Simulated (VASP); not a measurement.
Wanted: the native input for a VASP 6.6.1 run.

```
Task                   : single point
Functional             : PBE
Dispersion             : D3(BJ)
Potentials or basis    : VASP PAW PBE potentials, release 64 (Sn_d, S, Te)
Cutoff                 : 520 eV
k mesh                 : 6 × 6 × 1
Occupations            : gaussian, width 0.1 eV
Spin                   : no spin polarisation
Dipole correction      : yes
Further INCAR settings : ALGO = Normal; EDIFF = 1e-06; NBANDS = 20
```

The structure of SnTeS lies in POSCAR:

```
SnTeS
1.0
    3.3741178400      0.0000000000      0.0000000000
   -1.6870589200      2.9220717648      0.0000000000
    0.0000000000      0.0000000000     32.0000000000
Sn S Te
1 1 1
Direct
    0.0000000000      0.0000000000      0.5000000000
    0.3333333333      0.6666666667      0.5494952400
    0.3333333333      0.6666666667      0.4505047600
```

The cell was built by a generator and needn't be a form met in nature.

These files were run (other wordings do the same):

INCAR

```
SYSTEM = SnTeS
PREC = Accurate ; ENCUT = 520
EDIFF = 1E-6 ; ISMEAR = 0
SIGMA = 0.1 ; LREAL = .False.
LASPH = .True. ; NELM = 100
ALGO = Normal ; ISIF = 2
LWAVE = .False. ; LCHARG = .False.
LDIPOL = .True. ; IDIPOL = 3
DIPOL = 0.5 0.5 0.500 ; GGA = PE
IVDW = 12 ; NBANDS = 20
```

KPOINTS

```
regular mesh
0
Gamma
  6 6 1
  0 0 0
```

Potentials or basis: VASP PAW PBE potentials, release 64 (Sn_d, S, Te).

The run is started by

```bash
$ cat potpaw_PBE.64/Sn_d/POTCAR potpaw_PBE.64/S/POTCAR potpaw_PBE.64/Te/POTCAR > POTCAR
$ mpirun -np 1 vasp_std > vasp.out
```

Results of the run:

* Largest force: 9.038 eV/Å
* Band gap on the k mesh: none (metal or under the smearing width)
* Dispersion energy per atom: -0.352 eV

Run time: 57 s on 1 thread of AMD EPYC 9R45 96-Core Processor (Zen 5), on a shared host, peak memory 0.43 GiB.
